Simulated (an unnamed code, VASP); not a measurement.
# Te2Pt: VASP beside the unnamed code

Wanted: the spread between two codes on one cell, functional and k mesh. Of the first pair: The structure shown is the start of the unnamed-code relaxation below; VASP solves that cell, so the two are compared at the walk's first step.

Program: the unnamed code. Level of theory: plane waves, with VASP 6.6.1 beside it; PBE. Results are calculated unless marked as measured.

## Step 1: The structure

The cell holds 3 atoms: 1 Pt and 2 Te. Cell: a = 3.880 Å, b = 3.880 Å, c = 31.000 Å, α = 90.0°, β = 90.0°, γ = 120.0°. Vacuum lies along c. The height across the vacuum is the one that the program set for its solve, not the one typed.

## Step 2: unnamed code: relaxation, PBE

The unnamed code runs on its PAW soft_1 files.

The two programs are compared at the cell with which this relaxation starts, whose forces are those of its first step.

input.yaml reads:

```yaml
crystal:
  lattice:
    - [3.88, 0.0, 0.0]
    - [-1.94, 3.36018, 0.0]
    - [0.0, 0.0, 20.0]
  atoms:
    - { symbol: Pt, position: [0.333333, 0.666667, 0.5] }
    - { symbol: Te, position: [0.666667, 0.333333, 0.59] }
    - { symbol: Te, position: [0.666667, 0.333333, 0.41] }
  periodic: [true, true, false]
kpoints:
  mp_grid: { grid: [6, 6, 1] }
hamiltonian:
  xc: pbe
  pseudopotentials: { kind: paw, paw: { folder: soft_1 } }
scf:
  occupations: { method: gaussian, width: 0.1 }
output:
  forces: true
  stress: true
  eigenvalues: true
relax:
  adjacent_minimum: "off"
  f_tol: 0.05
  max_steps: 80
  cell: { stress_2d_tol: 0.02 }
```

Run with:

```bash
$ dft run input.yaml --threads 4 --pin off --max-ram 16384MiB --backend cpu --events-out ev --progress --plain --runs-dir out
```

Numbers of over 12 decimals in the logs are rounded to 6 here.

The log of the run:

```text
Warning: crystal.periodic: the lattice vector that does not repeat stood 0.000° off the slab's normal, 20.000 Å along it as the deck builds it. The run solves the slab on a vector along the normal, 31.000 Å long, with every atom where it was (on the deck's vector they left 16.40 Å outside them, and the widest stretch free of ions among them is 1.80 Å). A fractional position that the run reports is one of the run's ce [...]
Warning: the atoms were moved onto the symmetric positions of the space group found under crystal.symmetry.tolerance 1.0e-5 (fractional; no operation is sought that the atoms, as they stand in a round, miss by more than twice it, and no atom is moved by as much as it), and the run uses the moved positions. Before a round's move an operation carried an atom to 5.17e-6 Å from where it should land, the largest such dist [...]
[...]
Crystal: 3 atoms, lattice volume = 401.254 Å³
Basis set: ecut = 420 eV, 7903 PW (Γ), exchange–correlation on 54×54×432 points (8 copies of the dense FFT grid, shifted against one another)
iter 1 solved again at ethr=2.56e-8 eV; its pass at ethr=3.10e-3 eV (dr2=1.28e-5 eV) is discarded
SCF iter   1: F=—  HF=-26485.013181 eV  |F-HF|=—  |Δ(HF+E_count)|=         —  Δρ=5.53e-5  dr2=1.43e-5  ethr=2.56e-8  ⟨swp⟩=4.7  Hψ=1432  notcnv=0
preconditioner: auto → LDOS  [metal: Δε(μ)=0.058 eV  Ē_g=7.976 eV  σ=0.100 eV  W_gap=0.32  n_scr=48 (ndim 8)  ℏωp=8.7 eV  f_vac=0.764  D(μ)=3.89/eV (n_scr^D=12)  β→1.0]
SCF iter   2: F=—  HF=-26485.013179 eV  |F-HF|=—  |Δ(HF+E_count)|=   1.80e-6  Δρ=2.04e-5  dr2=4.41e-6  ethr=2.56e-8  ⟨swp⟩=2.1  Hψ=285  notcnv=0
SCF iter   3: F=—  HF=-26485.013287 eV  |F-HF|=—  |Δ(HF+E_count)|=   1.09e-4  Δρ=1.48e-5  dr2=1.15e-6  ethr=8.82e-9  ⟨swp⟩=3.4  Hψ=392  notcnv=0
SCF iter   4: F=—  HF=-26485.013288 eV  |F-HF|=—  |Δ(HF+E_count)|=   9.56e-7  Δρ=3.66e-6  dr2=1.52e-7  ethr=2.29e-9  ⟨swp⟩=3.6  Hψ=446  notcnv=0
SCF iter   5: F=—  HF=-26485.013289 eV  |F-HF|=—  |Δ(HF+E_count)|=   5.77e-7  Δρ=8.15e-7  dr2=6.04e-9  ethr=3.04e-10  ⟨swp⟩=3.6  Hψ=405  notcnv=0
SCF iter   6: F=-26485.013289 eV  HF=-26485.013289 eV  |F-HF|=4.23e-9  |Δ(HF+E_count)|=   6.67e-8  Δρ=2.86e-7  dr2=1.35e-9  ethr=1.18e-11  ⟨swp⟩=12.1  Hψ=1097  notcnv=0
SCF 5 converged in 6 iterations: F = -26485.013289 eV  dr2 = 1.35e-9
relax step   5: F+E_penalty+E_count = -26485.01328892 eV  Δ(F+E_penalty+E_count) = -3.380e-5 eV  max|allowed force component| = 1.948e-3 eV/Å  Δτ_max = 0.0015 Å  P = +0.023 N/m  Ω = 401.254 Å³  energy of the carried Pulay correction = +1.216e-4 eV  fix = [c, alpha, beta]  reactions: c +0.000 N/m  (6 SCF iters, dr2 threshold 5.89e-9 eV, accepted)
[...]
relax step   6: F+E_penalty+E_count = -26485.01328318 eV  Δ(F+E_penalty+E_count) = +5.734e-6 eV  max|allowed force component| = 6.115e-5 eV/Å  Δτ_max = 0.0013 Å  P = -0.000 N/m  Ω = 401.689 Å³  energy of the carried Pulay correction = +1.033e-4 eV  fix = [c, alpha, beta]  reactions: c -0.000 N/m  (6 SCF iters, dr2 threshold 7.14e-10 eV, accepted)
[...]
relax step   7: F+E_penalty+E_count = -26485.01316735 eV  Δ(F+E_penalty+E_count) = +1.158e-4 eV  max|allowed force component| = 1.180e-5 eV/Å  Δτ_max = 0.0000 Å  P = +0.004 N/m  Ω = 401.689 Å³  fix = [c, alpha, beta]  reactions: c +0.000 N/m  stress off target by 3.91e-3 N/m on what of the cell is left free  SCF on the basis re-selected at this cell (its energy is not comparable with the rows above)  (6 SCF iters)
basis re-selected at this cell: Δ(F+E_penalty+E_count) = +1.158e-4 eV, ΔP = +0.004 N/m vs the last step (what re-selecting the basis moved, of the pressure what is left beyond the Pulay correction that the steps carried, after the strain that the cell walked since its last selection, with what the two solves' SCF thresholds leave and, on support functions, any second-order correction that the steps lacked; it is no m [...]
SCF converged after 6 iterations
Free energy (F): -26485.013167 eV
Harris-Foulkes:  -26485.013167 eV  (|F-HF|=2.18e-11)
Internal energy: -26484.993533 eV  (E = F + TS)
E sigma→0 (E₀):  -26485.003350 eV
Entropy (-TS):   -0.019634 eV (-6.545 meV/atom)
Fermi energy:    -4.185262 eV
--- Per-component energies (eV) ---
  E_band       = -1588.678824
  E_kinetic    = 940.740311
  E_local      = -113314.519423  (includes V_loc(G=0)·N_el)
  E_nonlocal   = 333.802381
  E_hartree    = 56015.806776
  E_xc         = -476.642969
  E_vxc        = -474.246252  (∫ρ·V_xc dr)
  E_paw        = -18824.472017  (= ΣΔE_a)
  E_vpaw       = -1106.070443  (= ΣTr[D̂ρ^β])
  E_aug_tail   = 0.001267  (compensation charges beyond the density's cutoff)
  E_ewald      = 48840.290141
  E_smearing   = -0.019634  (= −TS)
  E_closure    = -0.000000  (closes the sum)
  Σ components = -26485.013167   (vs F -26485.013167, Δ=0.00e0)
--- Forces (eV/Å), atoms counted from 1 ---
  atom   1  Pt     0.00000000    -0.00000000    -0.00000000
  atom   2  Te    -0.00000000    -0.00000000    -0.00001180
  atom   3  Te     0.00000000     0.00000000     0.00001180
  max |Σ_I F_I| component: 4.49e-16 eV/Å
--- 2D stress c σ (N/m, compression-positive) ---
        0.003910       0.000000       0.000000
        0.000000       0.003910       0.000000
        0.000000       0.000000       0.000000
  P = ½ c Tr σ = 0.0039 N/m
--- Band table (eV; the first three rows and the last of 7) ---
  k-point 0: bands = ["-103.0225", "-57.3786", "-57.1047", "-57.1047", "-41.8101", "-41.8011", "-41.8011", "-41.8009", "-41.8009", "-41.7953", "-41.7953", "-41.7858", "-41.7858", "-41.7720", "-17.6638", "-15.9388", "-10.1243", "-8.7418", "-8.7418", "-8.2580", "-8.2580", "-6.8950", "-5.5456", "-3.2353", "-3.2353", "-3.2120", "-3.2120", "-1.4906 (-1.4906°)", "-0.4376", "-0.3785"]
  k-point 1: bands = ["-103.0225", "-57.3785", "-57.1062", "-57.1051", "-41.8094", "-41.8015", "-41.8006", "-41.8000", "-41.7996", "-41.7956", "-41.7948", "-41.7861", "-41.7859", "-41.7712", "-17.4041", "-15.7904", "-9.8742", "-9.0804", "-8.5302", "-8.4593", "-8.4360", "-7.1207", "-5.3541", "-4.5424", "-4.1645", "-3.9113", "-3.1055", "-0.5824 (-0.5827°)", "-0.0328", "0.0010"]
  k-point 2: bands = ["-103.0225", "-57.3782", "-57.1091", "-57.1059", "-41.8082", "-41.8025", "-41.7996", "-41.7985", "-41.7967", "-41.7960", "-41.7932", "-41.7866", "-41.7859", "-41.7695", "-16.7853", "-15.4535", "-10.0899", "-9.1382", "-8.8588", "-8.7565", "-7.9774", "-7.5478", "-6.3360", "-5.7393", "-5.0856", "-3.6382", "-2.9416", "-1.4001", "0.4042", "0.9630"]
  k-point 6: bands = ["-103.0224", "-57.3781", "-57.1091", "-57.1087", "-41.8064", "-41.8021", "-41.7995", "-41.7973", "-41.7958", "-41.7943", "-41.7942", "-41.7870", "-41.7860", "-41.7685", "-16.2143", "-15.1532", "-10.1082", "-9.7922", "-8.7097", "-8.7068", "-7.5824", "-7.5513", "-7.3702", "-7.2936", "-5.3486", "-4.2430", "-2.7845", "-0.9424", "-0.3808", "2.2846"]
  ° read free of the cell's end (the report's vacuum.weakly_bound_levels)
--- Relaxed structure (6 steps of the walk, 6 accepted, 1 SCFs on fresh bases) ---
  F+E_penalty+E_count = -26485.01316735 eV   max|allowed force component| = 1.180e-5 eV/Å   (the final SCF, on the basis selected at the relaxed cell)
  cell:  # Å, volume = 401.6891 Å³
    - [3.868110, 0, 0]
    - [-1.934055, 3.349882, 0]
    - [0, 0, 31.0]
  atoms:
    - { symbol: Pt, position: [0.333333, 0.666667, 0.322581] }
    - { symbol: Te, position: [0.666667, 0.333333, 0.373364] }
    - { symbol: Te, position: [0.666667, 0.333333, 0.271797] }
```

Run time: 19 s. Hardware: 4 threads of Arm Neoverse V1, shared host; peak memory 0.69 GiB.

## Step 3: VASP: single point, PBE, start cell, pair 1

The same cell, functional, mesh and smearing now go to VASP, with its own data sets.

Lines of VASP's logs that name or quote its potential files are left out.

INCAR reads:

```
SYSTEM = Te2Pt
PREC = Accurate
ENCUT = 400
EDIFF = 1E-06
NELM = 120
ISMEAR = 0
SIGMA = 0.1
LREAL = .FALSE.
ALGO = Normal
GGA = PE
NBANDS = 17
LASPH = .TRUE.
LORBIT = 11
LWAVE = .FALSE.
LCHARG = .FALSE.
ISIF = 2
LDIPOL = .TRUE.
IDIPOL = 3
DIPOL = 0.5 0.5 0.323
LVHAR = .TRUE.
GGA_COMPAT = .FALSE.
NELMDL = -8
KPAR = 2
```

POSCAR reads:

```
Te2Pt
1.0
    3.8800010000      0.0000000000      0.0000000000
   -1.9400000000      3.3601790000      0.0000000000
    0.0000000000      0.0000000000     31.0000000000
Pt Te
1 2
Direct
    0.3333333466      0.6666668651      0.3225806452
    0.6666665444      0.3333334325      0.3806451613
    0.6666665444      0.3333334325      0.2645161290
```

KPOINTS reads:

```
Automatic mesh
0
Gamma
6 6 1
0 0 0
```

PAW data sets: Pt and Te (PBE family, release 64).

Run with:

```bash
$ mpirun -np 2 vasp_std
```

The log of the run:

```text
[banner, memory and clock lines left out]
running    2 mpi-ranks, on    1 nodes
 distrk:  each k-point on    1 cores,    2 groups
 distr:  one band on    1 cores,    1 groups

 POSCAR found type information on POSCAR PtTe
 POSCAR found :  2 types and       3 ions
 LDA part: xc-table for (Slater+PW92), standard interpolation
 POSCAR, INCAR and KPOINTS ok, starting setup
 FFT: planning ... GRIDC
 FFT: planning ... GRID_SOFT
 FFT: planning ... GRID
 WAVECAR not read
 entering main loop
       N       E                     dE             d eps       ncg     rms          rms(c)
DAV:   1     0.145409950533E+03    0.14541E+03   -0.57830E+03   246   0.727E+02
DAV:   2     0.458049571336E+01   -0.14083E+03   -0.13342E+03   408   0.133E+02
DAV:   3    -0.121359534213E+02   -0.16716E+02   -0.16595E+02   291   0.575E+01
DAV:   4    -0.124732272470E+02   -0.33727E+00   -0.33324E+00   314   0.949E+00
DAV:   5    -0.124809664102E+02   -0.77392E-02   -0.77381E-02   378   0.152E+00
DAV:   6    -0.124810220370E+02   -0.55627E-04   -0.55626E-04   321   0.112E-01
DAV:   7    -0.124810246293E+02   -0.25923E-05   -0.25927E-05   394   0.209E-02
DAV:   8    -0.124810246560E+02   -0.26717E-07   -0.26540E-07   273   0.199E-03    0.975E+00
DAV:   9    -0.122610028316E+02    0.22002E+00   -0.13175E+00   243   0.951E+00    0.624E+00
DAV:  10    -0.122692564360E+02   -0.82536E-02   -0.11785E+00   248   0.931E+00    0.276E+00
DAV:  11    -0.121291756853E+02    0.14008E+00   -0.39102E-01   249   0.588E+00    0.617E-01
DAV:  12    -0.121317097910E+02   -0.25341E-02   -0.33000E-02   284   0.991E-01    0.358E-01
DAV:  13    -0.121304071930E+02    0.13026E-02   -0.30878E-03   310   0.472E-01    0.107E-01
DAV:  14    -0.121303352570E+02    0.71936E-04   -0.27787E-04   300   0.991E-02    0.482E-02
DAV:  15    -0.121303103149E+02    0.24942E-04   -0.94475E-05   300   0.646E-02    0.172E-02
DAV:  16    -0.121303344481E+02   -0.24133E-04   -0.15366E-05   290   0.268E-02    0.102E-02
DAV:  17    -0.121304340496E+02   -0.99601E-04   -0.40730E-05   258   0.238E-02    0.983E-03
DAV:  18    -0.121304548989E+02   -0.20849E-04   -0.18613E-06   246   0.628E-03    0.592E-03
DAV:  19    -0.121304969967E+02   -0.42098E-04   -0.36309E-06   236   0.530E-03    0.231E-03
DAV:  20    -0.121305113190E+02   -0.14322E-04   -0.37132E-07   238   0.209E-03    0.158E-03
DAV:  21    -0.121305243988E+02   -0.13080E-04   -0.55883E-07   219   0.260E-03    0.110E-03
DAV:  22    -0.121305277888E+02   -0.33899E-05   -0.93863E-08   237   0.856E-04    0.778E-04
DAV:  23    -0.121305292825E+02   -0.14937E-05   -0.20822E-08   235   0.697E-04    0.255E-04
DAV:  24    -0.121305301453E+02   -0.86281E-06   -0.16705E-08   227   0.404E-04
   1 F= -.12130530E+02 E0= -.12124807E+02  d E =-.114457E-01
```

OUTCAR, selected parts (step 3):

```text
ion  position               nearest neighbor table
   1  0.333  0.667  0.323-   2 2.87   3 2.87   2 2.87   3 2.87   2 2.87   3 2.87
   2  0.667  0.333  0.381-   1 2.87   1 2.87   1 2.87   3 3.60
   3  0.667  0.333  0.265-   1 2.87   1 2.87   1 2.87   2 3.60

  LATTYP: Found a hexagonal cell.
 ALAT       =     3.8800010000
 C/A-ratio  =     7.9896886625

 Subroutine GETGRP returns: Found 12 space group operations
 (whereof  6 operations were pure point group operations)

The static configuration has the point symmetry C_3v.
 The point group associated with its full space group is D_3h.

 Found      7 irreducible k-points:

   k-points           NKPTS =      7   k-points in BZ     NKDIM =      7   number of bands    NBANDS=     17

   dimension x,y,z NGX =    28 NGY =   28 NGZ =  210
   dimension x,y,z NGXF=    56 NGYF=   56 NGZF=  420

   ENCUT  =  400.0 eV  29.40 Ry    5.42 a.u.   6.33  6.33 50.55*2*pi/ulx,y,z

   NELECT =      22.0000    total number of electrons

 k-points in reciprocal lattice and weights: Automatic mesh
   0.00000000  0.00000000  0.00000000       0.028
   0.16666667 -0.00000000  0.00000000       0.167
   0.33333333 -0.00000000  0.00000000       0.167
   0.50000000 -0.00000000  0.00000000       0.083
   0.16666667  0.16666667  0.00000000       0.167
   0.33333333  0.16666667  0.00000000       0.333
   0.33333333  0.33333333  0.00000000       0.056

 dipolmoment           0.000000      0.000000      0.000003 electrons x Angstroem

 average (electrostatic) potential at core
       1 -76.0220       2 -97.1654       3 -97.1654

 E-fermi :  -2.1709

 k-point     1 :       0.0000    0.0000    0.0000
  band No.  band energies     occupation
    ...
      5      -5.4205      2.00000
      6      -5.3154      2.00000
      7      -5.3154      2.00000
      8      -4.6444      2.00000
      9      -3.8267      2.00000
     10      -1.0615      0.00000
     11      -1.0615      0.00000
     12      -1.0521      0.00000
     13      -1.0521      0.00000
     14       0.6834      0.00000
    ...

 k-point     2 :       0.1667   -0.0000    0.0000
  band No.  band energies     occupation
    ...
      6      -5.4748      2.00000
      7      -5.2364      2.00000
      8      -4.7518      2.00000
      9      -3.5202      2.00000
     10      -2.2529      1.75392
     11      -2.0959      0.28895
     12      -1.5881      0.00000
     13      -1.0388      0.00000
     14       1.4161      0.00000
     15       2.2553      0.00000
    ...

 k-point     3 :       0.3333   -0.0000    0.0000
  band No.  band energies     occupation
    ...
      7      -4.8429      2.00000
      8      -4.7636      2.00000
      9      -4.2671      2.00000
     10      -3.2078      2.00000
     11      -2.5247      2.00000
     12      -1.8348      0.00000
     13      -1.0319      0.00000
     14       0.6348      0.00000
     15       2.5648      0.00000
     16       3.1860      0.00000
    ...

  Total       -3.9183335     -3.9183325     -6.3395572     -0.0000006      0.0000000      0.0000000
  in kB      -15.5330249    -15.5330209    -25.1312195     -0.0000023      0.0000000      0.0000000
  external PRESSURE =     -18.7324218 kB  Pullay stress =       0.0000000 kB

  energy-cutoff  :      400.00
  volume of cell :      404.16
      direct lattice vectors                 reciprocal lattice vectors
     3.880001000  0.000000000  0.000000000     0.257731892  0.148801558  0.000000000
    -1.940000000  3.360179000  0.000000000     0.000000000  0.297603193  0.000000000
     0.000000000  0.000000000 31.000000000     0.000000000  0.000000000  0.032258065

 POSITION                                       TOTAL-FORCE (eV/Angst)
 -----------------------------------------------------------------------------------
     -0.00000      2.24012     10.00000        -0.000000      0.000000     -0.000000
      1.94000      1.12006     11.80000         0.000000     -0.000000     -1.755487
      1.94000      1.12006      8.20000         0.000000     -0.000000      1.755487
 -----------------------------------------------------------------------------------
    total drift:                                0.000495     -0.000403      0.000034

  FREE ENERGIE OF THE ION-ELECTRON SYSTEM (eV)
  ---------------------------------------------------
  free  energy   TOTEN  =       -12.1305301453 eV

  energy  without entropy=      -12.1190844447  energy(sigma->0) =      -12.12480730

 vacuum level on the upper side and lower side of the slab         2.313         2.313

 total charge
# of ion       s       p       d       tot
------------------------------------------
    1        0.569   0.407   8.044   9.020
    2        1.406   1.782   0.037   3.224
    3        1.406   1.782   0.037   3.224
--------------------------------------------------
tot          3.380   3.971   8.118  15.469

[... 3 further parts left out ...]
```

The run ends at a pressure of -1.87 GPa, with forces up to 1.8 eV/Å.

## Step 4: Differences

Known differences besides the potentials themselves: the unnamed code cuts the interaction across the vacuum, VASP repeats the sheet with a dipole correction (LDIPOL); the data sets hold 50 valence electrons in the unnamed code (on its PAW soft_1 files) and 22 in VASP; the unnamed code takes its cutoff from its data sets, VASP runs at 400 eV. Total energies have different zeros and are not compared.

Forces (eV/Å; atoms numbered as in POSCAR):

```
atom       unnamed x, y, z          VASP x, y, z
 Pt1   0.000, 0.000, 0.000   0.000, 0.000, 0.000
 Te2  0.000, 0.000, -1.738  0.000, 0.000, -1.755
 Te3   0.000, 0.000, 1.738   0.000, 0.000, 1.755
```

The forces differ by 8.1 meV/Å r.m.s., which is 1.0 % of the r.m.s. force of 0.828 eV/Å (both taken over all components). Where the cell holds vacuum, a pressure given here is an average over it and none of the material.

## Step 5: unnamed code: relaxation, PBE

This run makes the geometry at which the two programs are then compared.

The structure compared here is the end of the unnamed-code relaxation.

This is the run of step 2 again, met here at its other cell.

## Step 6: VASP: single point, PBE, relaxed cell, pair 2

The same cell, functional, mesh and smearing now go to VASP, with its own data sets.

INCAR is that of step 3.

POSCAR reads:

```
Te2Pt
1.0
    3.8681101695      0.0000000000      0.0000000000
   -1.9340550848      3.3498816714      0.0000000000
    0.0000000000      0.0000000000     31.0000000000
Pt Te
1 2
Direct
    0.3333333333      0.6666666667      0.3225806452
    0.6666666667      0.3333333333      0.3733643504
    0.6666666667      0.3333333333      0.2717969399
```

KPOINTS is that of step 3.

Run with:

```bash
$ mpirun -np 2 vasp_std
```

The log of the run:

```text
[... set-up lines as in an earlier step ...]
 entering main loop
       N       E                     dE             d eps       ncg     rms          rms(c)
DAV:   1     0.152758898684E+03    0.15276E+03   -0.58698E+03   238   0.727E+02
DAV:   2     0.506687269533E+01   -0.14769E+03   -0.14071E+03   383   0.138E+02
DAV:   3    -0.125966379147E+02   -0.17664E+02   -0.17529E+02   304   0.600E+01
DAV:   4    -0.129248933415E+02   -0.32826E+00   -0.32611E+00   369   0.972E+00
[...]
DAV:  20    -0.125979989884E+02   -0.72279E-05   -0.36422E-07   263   0.303E-03    0.271E-03
DAV:  21    -0.125980095529E+02   -0.10564E-04   -0.51298E-07   194   0.155E-03    0.147E-03
DAV:  22    -0.125980104892E+02   -0.93630E-06   -0.15574E-08   264   0.689E-04
   1 F= -.12598010E+02 E0= -.12588177E+02  d E =-.196679E-01
```

OUTCAR, selected parts (step 6):

```text
  Total       -0.0699391     -0.0699391     -0.0773238      0.0000000      0.0000000      0.0000000
  in kB       -0.2789590     -0.2789590     -0.3084139      0.0000000      0.0000000      0.0000000
  external PRESSURE =      -0.2887773 kB  Pullay stress =       0.0000000 kB

 POSITION                                       TOTAL-FORCE (eV/Angst)
 -----------------------------------------------------------------------------------
     -0.00000      2.23325     10.00000        -0.000000      0.000000     -0.000000
      1.93406      1.11663     11.57429         0.000000     -0.000000     -0.018882
      1.93406      1.11663      8.42571         0.000000     -0.000000      0.018882
 -----------------------------------------------------------------------------------
    total drift:                                0.000000     -0.000000     -0.000078

  FREE ENERGIE OF THE ION-ELECTRON SYSTEM (eV)
  ---------------------------------------------------
  free  energy   TOTEN  =       -12.5980104892 eV

  energy  without entropy=      -12.5783426130  energy(sigma->0) =      -12.58817655

[... 1 part as in an earlier step ...]

[... 2 further parts left out ...]
[key lines of the parts left out:]
E-fermi :  -1.8399
```

The run ends at a pressure of -0.03 GPa, with forces up to 0.019 eV/Å.

## Step 7: Side by side

What differs besides the data sets and the points named for the pairs above, as far as they apply: the data sets hold 50 valence electrons in the unnamed code (on its PAW soft_1 files) and 22 in VASP. Total energies have different zeros and are not compared.

The largest component of a force difference here is 19 meV/Å. Where the cell holds vacuum, a pressure given here is an average over it and none of the material.

[end of part 1 of 2]

[Lines on the potential files, build, host, timing and source positions are cut from VASP's logs without a mark.]

[Logs are printed without paths, hosts, clocks, repeated set-up lines and the standing remarks that a program may print on its own settings, such as how far it seeks lower states.]

[Hosts, paths, dates, database ids (printed as entryN), source tags and the programs' standing remarks are cut or masked in the printed files.]

[VASP runs that did not converge can be left out without a line of their own.]
